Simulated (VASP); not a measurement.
# TeRhO (P3m1) in VASP: electric field gradients with PBEsol

Aim: the electric field gradients of TeRhO with PBEsol.

Program: VASP 6.6.1. These are calculated values, not measurements. Logs are shortened: lines on timing, memory, paths and dates and some standing lists are left out, and cuts for length are marked.

## (1) The crystal as given

Symmetry: P3m1, No. 156, trigonal system. Conventional cell: a = 3.438 Å, b = 3.438 Å, c = 4.632 Å, α = 90.00°, β = 90.00°, γ = 120.00°. Te (site symmetry 3m) is surrounded by 3 Rh at 2.56 Å and 3 O at 2.87 Å. Rh (site symmetry 3m) has 3 O at 2.20 Å as nearest neighbours. O (site symmetry 3m) is surrounded by 3 Rh at 2.20 Å.

The cell comes from a database or a generator and needn't be the stable form of this composition.

## (2) Electric field gradients, PBEsol

File INCAR:

```
SYSTEM = TeRhO
PREC = Accurate
ENCUT = 520
EDIFF = 1E-8
ISMEAR = -1
SIGMA = 0.15
LREAL = .FALSE.
LASPH = .TRUE.
NELM = 100
ALGO = Fast
ISIF = 2
LWAVE = .FALSE.
LCHARG = .FALSE.
GGA = PS
LEFG = .TRUE.
NBANDS = 20
```

File KPOINTS:

```
Automatic mesh
0
G
  15 15 10
  0 0 0
```

File POSCAR:

```
TeRhO
1.0
    3.4380864807      0.0000000000      0.0000000000
   -1.7190432403      2.9774702327      0.0000000000
    0.0000000000      0.0000000000      4.6318518331
Te Rh O
1 1 1
Direct
    0.3333333333      0.6666666667      0.3002071268
    0.0000000000      0.0000000000     -0.0482618436
    0.6666666667      0.3333333333      0.7480547166
```

Potentials or basis: VASP PAW PBE potentials, release 64 (Te, Rh_pv, O).

Started as:

```sh
cat potpaw_PBE.64/Te/POTCAR potpaw_PBE.64/Rh_pv/POTCAR potpaw_PBE.64/O/POTCAR > POTCAR
mpirun -np 1 vasp_std > vasp.out
```

OUTCAR:

```text
SYSTEM = TeRhO
   PREC = Accurate
   ENCUT = 520
   EDIFF = 1E-8
   ISMEAR = -1
   LREAL = .FALSE.
   LASPH = .TRUE.
   NELM = 100
   ISIF = 2
   GGA = PS

 ion  position               nearest neighbor table
   1  0.333  0.667  0.300-   2 2.56   2 2.56   2 2.56
   2  0.000  0.000  0.952-   3 2.20   3 2.20   3 2.20   1 2.56   1 2.56   1 2.56
   3  0.667  0.333  0.748-   2 2.20   2 2.20   2 2.20

  LATTYP: Found a hexagonal cell.
 ALAT       =     3.4380864807
 C/A-ratio  =     1.3472179537

  Lattice vectors:

 A1 = (   3.4380864807,   0.0000000000,   0.0000000000)
 A2 = (  -1.7190432403,   2.9774702327,   0.0000000000)
 A3 = (   0.0000000000,   0.0000000000,   4.6318518331)

Analysis of symmetry for initial positions (statically):
=====================================================================
 Subroutine PRICEL returns:
 Original cell was already a primitive cell.

 Routine SETGRP: Setting up the symmetry group for a
 hexagonal supercell.

 Subroutine GETGRP returns: Found  6 space group operations
 (whereof  6 operations were pure point group operations)
 out of a pool of 24 trial point group operations.

The static configuration has the point symmetry C_3v.

Analysis of symmetry for dynamics (positions and initial velocities):
=====================================================================
 Subroutine PRICEL returns:
 Original cell was already a primitive cell.

 Routine SETGRP: Setting up the symmetry group for a
 hexagonal supercell.

 Subroutine GETGRP returns: Found  6 space group operations
 (whereof  6 operations were pure point group operations)
 out of a pool of 24 trial point group operations.

The dynamic configuration has the point symmetry C_3v.

 Subroutine INISYM returns: Found  6 space group operations
 (whereof  6 operations are pure point group operations),
 and found     1 'primitive' translations

----------------------------------------------------------------------------------------

                                     Primitive cell

  volume of cell :      47.4153

  direct lattice vectors                    reciprocal lattice vectors
     3.438086481  0.000000000  0.000000000     0.290859467  0.167927791  0.000000000
    -1.719043240  2.977470233  0.000000000     0.000000000  0.335855583  0.000000000
     0.000000000  0.000000000  4.631851833     0.000000000  0.000000000  0.215896371

  length of vectors
     3.438086481  3.438086481  4.631851833     0.335855583  0.335855583  0.215896371

  position of ions in fractional coordinates (direct lattice)
     0.333333333  0.666666667  0.300207127
     0.000000000  0.000000000  0.951738156
     0.666666667  0.333333333  0.748054717

  ion indices of the primitive-cell ions
   primitive index   ion index
                 1           1
                 2           2
                 3           3

----------------------------------------------------------------------------------------

 KPOINTS: Automatic mesh

Automatic generation of k-mesh.
 Grid dimensions read from file:
 generate k-points for:   15   15   10

 Generating k-lattice:

  Cartesian coordinates                     Fractional coordinates (reciprocal lattice)
     0.019390631  0.011195186  0.000000000     0.066666667  0.000000000  0.000000000
     0.000000000  0.022390372  0.000000000     0.000000000  0.066666667  0.000000000
     0.000000000  0.000000000  0.021589637     0.000000000  0.000000000  0.100000000

  Length of vectors
     0.022390372  0.022390372  0.021589637

  Shift w.r.t. Gamma in fractional coordinates (k-lattice)
     0.000000000  0.000000000  0.000000000

 Subroutine IBZKPT returns following result:
 ===========================================

 Found    238 irreducible k-points:

 Following reciprocal coordinates:
            Coordinates               Weight
  0.000000  0.000000  0.000000      1.000000
  0.066667 -0.000000  0.000000      6.000000
  0.133333 -0.000000  0.000000      6.000000
  0.200000  0.000000  0.000000      6.000000
  0.266667 -0.000000  0.000000      6.000000
  0.333333 -0.000000  0.000000      6.000000
[... 16 lines left out ...]
  0.333333  0.200000  0.000000     12.000000
  0.400000  0.200000  0.000000      6.000000
 [... further k-points ...]
   k-points           NKPTS =    238   k-points in BZ     NKDIM =    238   number of bands    NBANDS=     20
   number of dos      NEDOS =    301   number of ions     NIONS =      3
   total plane-waves  NPLWV =  28224
   dimension x,y,z NGX =    28 NGY =   28 NGZ =   36
   dimension x,y,z NGXF=    56 NGYF=   56 NGZF=   72
   ions per type =               1   1   1
   NGX,Y,Z   is equivalent  to a cutoff of  13.54, 13.54, 12.92 a.u.
   NGXF,Y,Z  is equivalent  to a cutoff of  27.08, 27.08, 25.84 a.u.
 SYSTEM =  TeRhO
   PREC   = accura    normal or accurate (medium, high low for compatibility)
   ISTART =      0    job   : 0-new  1-cont  2-samecut
   ICHARG =      2    charge: 1-file 2-atom 10-const
   ISPIN  =      1    spin polarized calculation?
   LNONCOLLINEAR =      F non collinear calculations
   LSORBIT =      F    spin-orbit coupling
   LASPH  =      T    aspherical Exc in radial PAW
   ENCUT  =  520.0 eV  38.22 Ry    6.18 a.u.   6.39  6.39  8.61*2*pi/ulx,y,z
   NELM   =    100;   NELMIN=  2; NELMDL= -5     # of ELM steps
   EDIFF  = 0.1E-07   stopping-criterion for ELM
   LREAL  =      F    real-space projection
   EDIFFG = 0.1E-06   stopping-criterion for IOM
   NSW    =      0    number of steps for IOM
   IBRION =     -1    ionic relax: 0-MD 1-quasi-New 2-CG
   NFREE  =      0    steps in history (QN), initial steepest desc. (CG)
   ISIF   =      2    stress and relaxation
   ISYM   =      2    0-nonsym 1-usesym 2-fastsym
   POTIM  = 0.5000    time-step for ionic-motion
   TEBEG  =    0.0;   TEEND  =   0.0 temperature during run
   PSTRESS=    0.0 pullay stress
   NELECT =      27.0000    total number of electrons
   NUPDOWN=      -1.0000    fix difference up-down
   EMIN   =  10.00;   EMAX   =-10.00  energy-range for DOS
   EFERMI =   0.00;   METHOD = LEGACY
   ISMEAR =    -1;   SIGMA  =   0.15  broadening in eV -4-tet -1-fermi 0-gaus
   EFERMI_NEDOS =   21; number of points for ismear=-14 and -15
   IALGO  =     68    algorithm
   IMIX   =      4    mixing-type and parameters
     AMIX     =   0.40;   BMIX     =  1.00
     AMIX_MAG =   1.60;   BMIX_MAG =  1.00
  volume/ion in A,a.u.               =      15.81       106.66
  Fermi-wavevector in a.u.,A,eV,Ry     =   1.356927  2.564220 25.051736  1.841251
  Thomas-Fermi vector in A             =   2.483889
   LORBIT       =      0    0 simple, 1 ext, 2 COOP (PROOUT), +10 PAW based schemes
   GGA     = PS    functional components
   LHFCALC =     F    Hartree Fock is set to
   AEXX    =    0.0000 exact exchange contribution
   IVDW    =     0    specifies the selected vdW correction
   LEPSILON=     F    determine dielectric tensor
   LRPA    =     F    only Hartree local field effects (RPA)
 non-spin polarized calculation
 RMM-DIIS sequential band-by-band and
  energy-cutoff  :      520.00
  volume of cell :       47.42
 maximum number of plane-waves:      1302
 NGX is ok and might be reduce to    28
   NGX = 13   NGY = 13   NGZ = 17

 number of electron      26.9999996 magnetization

 Free energy of the ion-electron system (eV)
  ---------------------------------------------------
  ext. energy  EPLUGINS =         0.00000000
  ---------------------------------------------------
  free energy    TOTEN  =       -17.64253911 eV

  energy without entropy =      -17.45630399  energy(sigma->0) =      -17.54942155

 E-fermi :   8.5083     XC(G=0): -11.8008

 val. band max:        8.5075258708   @ k =   0.0667  -0.0000   0.5000
 cond. band min:       8.5083617921   @ k =   0.0000   0.0667   0.4000
 fundamental gap:      0.0008359213
 Fermi energy:         8.5082989140

 k-point     1 :       0.0000    0.0000    0.0000
  band No.  band energies     occupation
      1     -37.7381      2.00000
      2     -37.6500      2.00000
      3     -37.6500      2.00000
      4      -9.5018      2.00000
      5      -4.0907      2.00000
      6       2.2814      2.00000
[... 12 lines left out ...]
     19      18.0991      0.00000
     20      18.0991      0.00000

 k-point     2 :       0.0667   -0.0000    0.0000
  band No.  band energies     occupation
      1     -37.7377      2.00000
      2     -37.6520      2.00000
      3     -37.6505      2.00000
      4      -9.4831      2.00000
      5      -4.0580      2.00000
      6       2.3378      2.00000
[... 12 lines left out ...]
     19      17.8709      0.00000
     20      18.3290      0.00000

 k-point     3 :       0.1333   -0.0000    0.0000
  band No.  band energies     occupation
      1     -37.7367      2.00000
      2     -37.6577      2.00000
      3     -37.6518      2.00000
      4      -9.4305      2.00000
      5      -3.9580      2.00000
      6       2.5014      2.00000
[... 12 lines left out ...]
     19      18.6422      0.00000
     20      18.9701      0.00000

 k-point     4 :       0.2000    0.0000    0.0000
  band No.  band energies     occupation
      1     -37.7352      2.00000
      2     -37.6660      2.00000
      3     -37.6538      2.00000
      4      -9.3545      2.00000
      5      -3.7866      2.00000
      6       2.7537      2.00000
[... 12 lines left out ...]
     19      19.0828      0.00000
     20      19.9236      0.00000

 k-point     5 :       0.2667   -0.0000    0.0000
  band No.  band energies     occupation
      1     -37.7335      2.00000
      2     -37.6756      2.00000
      3     -37.6560      2.00000
      4      -9.2699      2.00000
      5      -3.5445      2.00000
      6       3.0619      2.00000
[... 12 lines left out ...]
     19      18.0406      0.00000
     20      20.1794      0.00000
[... 353 lines left out ...]
      6       3.3011      2.00000
[... 12 lines left out ...]
     19      17.5073      0.00000
     20      19.2127      0.00000

 k-point    22 :       0.2667    0.2000    0.0000
  band No.  band energies     occupation
      1     -37.7302      2.00000
      2     -37.6870      2.00000
      3     -37.6669      2.00000
      4      -9.1219      2.00000
      5      -2.8653      2.00000
      6       3.1039      2.00000
[... 12 lines left out ...]
     19      17.5895      0.00000
     20      19.0268      0.00000

 k-point    23 :       0.3333    0.2000    0.0000
  band No.  band energies     occupation
      1     -37.7293      2.00000
      2     -37.6897      2.00000
      3     -37.6698      2.00000
      4      -9.0869      2.00000
      5      -2.6137      2.00000
      6       2.6246      2.00000
[... 12 lines left out ...]
     19      17.4952      0.00000
     20      18.5790      0.00000

 k-point    24 :       0.4000    0.2000    0.0000
  band No.  band energies     occupation
      1     -37.7291      2.00000
      2     -37.6906      2.00000
      3     -37.6709      2.00000
      4      -9.0748      2.00000
      5      -2.5112      2.00000
      6       2.4296      2.00000
[... 12 lines left out ...]
     19      17.2932      0.00000
     20      18.3425      0.00000

 [... further k-points ...]

------------------------ aborting loop because EDIFF is reached ----------------------------------------

  FORCE on cell =-STRESS in cart. coord.  units (eV):
  Direction    XX          YY          ZZ          XY          YZ          ZX
  --------------------------------------------------------------------------------------
  -------------------------------------------------------------------------------------
  Total        0.0202137      0.0202137     -0.0547024      0.0000000      0.0000000      0.0000000
  in kB        0.6830249      0.6830249     -1.8484099      0.0000000      0.0000000      0.0000000
  external PRESSURE =      -0.1607867 kB  Pullay stress =       0.0000000 kB

 VOLUME and BASIS-vectors are now :
 -----------------------------------------------------------------------------
  energy-cutoff  :      520.00
  volume of cell :       47.42
      direct lattice vectors                 reciprocal lattice vectors
     3.438086481  0.000000000  0.000000000     0.290859467  0.167927791  0.000000000
    -1.719043240  2.977470233  0.000000000     0.000000000  0.335855583  0.000000000
     0.000000000  0.000000000  4.631851833     0.000000000  0.000000000  0.215896371

 POSITION                                       TOTAL-FORCE (eV/Angst)
 -----------------------------------------------------------------------------------
     -0.00000      1.98498      1.39051         0.000000     -0.000000      0.016858
      0.00000      0.00000      4.40831         0.000000     -0.000000      0.000360
      1.71904      0.99249      3.46488        -0.000000      0.000000     -0.017217
 -----------------------------------------------------------------------------------
    total drift:                               -0.000000      0.000000      0.000455

  FREE ENERGIE OF THE ION-ELECTRON SYSTEM (eV)
  ---------------------------------------------------
  free  energy   TOTEN  =       -17.6425391143 eV

  energy  without entropy=      -17.4563039884  energy(sigma->0) =      -17.54942155

 Electric field gradients (V/A^2)
---------------------------------------------------------------------
 ion       V_xx      V_yy      V_zz      V_xy      V_xz      V_yz
---------------------------------------------------------------------
   1      94.739    94.739  -189.479     0.000     0.000    -0.000
   2     -16.812   -16.813    33.625    -0.001     0.000    -0.000
   3      -7.984    -7.983    15.967     0.001    -0.000     0.000
---------------------------------------------------------------------

 Electric field gradients after diagonalization (V/A^2)
 (convention: |V_zz| > |V_xx| > |V_yy|)
----------------------------------------------------------------------
 ion       V_xx      V_yy      V_zz     asymmetry (V_yy - V_xx)/ V_zz
----------------------------------------------------------------------
   1      94.739    94.739  -189.479       0.000
   2     -16.813   -16.812    33.625       0.000
   3      -7.985    -7.983    15.967       0.000
----------------------------------------------------------------------

           NMR quadrupolar parameters

 Cq : quadrupolar parameter    Cq=e*Q*V_zz/h
 eta: asymmetry parameters     (V_yy - V_xx)/ V_zz
 Q  : nuclear electric quadrupole moment in mb (millibarn)
----------------------------------------------------------------------
 ion       Cq(MHz)       eta       Q (mb)
----------------------------------------------------------------------
   1      -0.458       0.000       1.000
   2       0.081       0.000       1.000
   3       0.039       0.000       1.000
----------------------------------------------------------------------
```

Wall time 2.7 min (1 thread of Intel Xeon 6975P-C (Granite Rapids), shared host); peak memory 0.36 GiB.

What came out:

```yaml
Free_energy: -17.6425 eV
Pressure: 0.0 GPa
Largest_force: 0.017 eV/Å
Band_gap_on_the_k_mesh: none (metal or under the smearing width)
```

Forces on the atoms (eV/Å):
```
Te   0.000  0.000  0.017
Rh   0.000  0.000  0.000
O    0.000  0.000 -0.017
```

Stress tensor (GPa, compression positive):
```
 0.07  0.00  0.00
 0.00  0.07  0.00
 0.00  0.00 -0.18
```

Electric field gradients, principal values (V/Å²):
```
atom      Vxx      Vyy       Vzz
1 Te   94.739   94.739  -189.479
2 Rh  -16.812  -16.813    33.625
 3 O   -7.983   -7.985    15.967
```

Caveat: the PAW data sets were made with another functional, which shifts forces and pressure a little; an odd number of electrons without spin polarisation forces a metal; a magnetic or distorted state may lie lower.
